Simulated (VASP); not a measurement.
# BHSBrCl: constrained RPA: how the levels kept from screening move one pair's Coulomb integrals

BHSBrCl, molecule in box, 5 atoms in the cell. PBE, constrained RPA for the effective Coulomb interaction; PAW potentials S_GW, B_GW, Cl_GW, Br_GW, H_GW (PBE set).

Room added around the molecule (Å): 8; Target states: HOMO and LUMO; Empty bands asked for: 349; Cutoff of the response function (eV): 80.

## Input

INCAR.step1:
```
SYSTEM = BHSBrCl
ENCUT = 420
PREC = Accurate
ISMEAR = -1
SIGMA = 0.02
LASPH = .True.
EDIFF = 1E-7
GGA = PE
ALGO = Normal
NELM = 150
LWAVE = .True.
LCHARG = .False.
```

INCAR.step2, as INCAR.step1 but for:
```
- NELM = 150
+ NELM = 40
+ NELMIN = 12
+ NBANDS = 361
+ LOPTICS = .True.
```

INCAR.step3:
```
SYSTEM = BHSBrCl
ENCUT = 420
PREC = Accurate
ISMEAR = -1
SIGMA = 0.02
LASPH = .True.
GGA = PE
ALGO = CRPA
NBANDS = 364
ENCUTGW = 80
PRECFOCK = Fast
LOCALIZED_BASIS = BLOCH
LWAVE = .False.
LCHARG = .False.
NTARGET_STATES = 12 13
```

INCAR.step4, as INCAR.step3 but for:
```
+ NCRPA_BANDS = 12 13
```

INCAR.step5 to INCAR.step6 change the same tag again: NCRPA_BANDS = 11 12 13 14, 10 11 12 13 14 15.

KPOINTS:
```
k-points
0
Gamma
  1 1 1
```

POSCAR:
```
BHSBrCl
1.0
    9.9700000000      0.0000000000      0.0000000000
    0.0000000000     11.1100000000      0.0000000000
    0.0000000000      0.0000000000     10.4700000000
S B Cl Br H
1 1 1 1 1
Direct
    0.5316850600      0.6100000000      0.5245367700
    0.5121163600      0.4509811000      0.5099426900
    0.5985757300      0.3600270000      0.6178032500
    0.4014242700      0.3785148500      0.3821967500
    0.4509628900      0.6399730000      0.4268863400
```

Commands (each step's output is kept before the next begins):
```
cat potpaw_PBE.64/S_GW/POTCAR potpaw_PBE.64/B_GW/POTCAR potpaw_PBE.64/Cl_GW/POTCAR potpaw_PBE.64/Br_GW/POTCAR potpaw_PBE.64/H_GW/POTCAR > POTCAR
cp INCAR.step1 INCAR
mpirun -np 4 vasp_std > vasp.out
cp INCAR.step2 INCAR
mpirun -np 4 vasp_std > vasp.out
cp INCAR.step3 INCAR
mpirun -np 4 vasp_std > vasp.out
rm WFULL*.tmp
cp INCAR.step4 INCAR
mpirun -np 4 vasp_std > vasp.out
rm WFULL*.tmp
cp INCAR.step5 INCAR
mpirun -np 4 vasp_std > vasp.out
rm WFULL*.tmp
cp INCAR.step6 INCAR
mpirun -np 4 vasp_std > vasp.out
```

## Result

- Smallest screened Coulomb mean in the table (eV): 6.36
- Largest (eV): 6.44

The same integrals with different levels kept from screening:

| Transitions left out of the screening | Number of target states | Screened Coulomb mean (eV) | Screened exchange between states (eV) | Bare exchange between states (eV) |
|---|---|---|---|---|
| nothing | 2 | 6.36 | 0.40 | 1.03 |
| HOMO and LUMO (bands 12 to 13) | 2 | 6.42 | 0.57 | 1.03 |
| HOMO-1 to LUMO+1 (bands 11 to 14) | 2 | 6.42 | 0.57 | 1.03 |
| HOMO-2 to LUMO+2 (bands 10 to 15) | 2 | 6.44 | 0.58 | 1.03 |

Target levels:

| Band | Energy (eV) | Occupation |
|---|---|---|
| 12 | -6.51 | 1.00 |
| 13 | -1.82 | 0.00 |

VASP 6.6.1 took 414 s on 4 cores (Intel Xeon Platinum 8259CL @ 2.50GHz (Skylake/Cascade Lake)), a shared host.
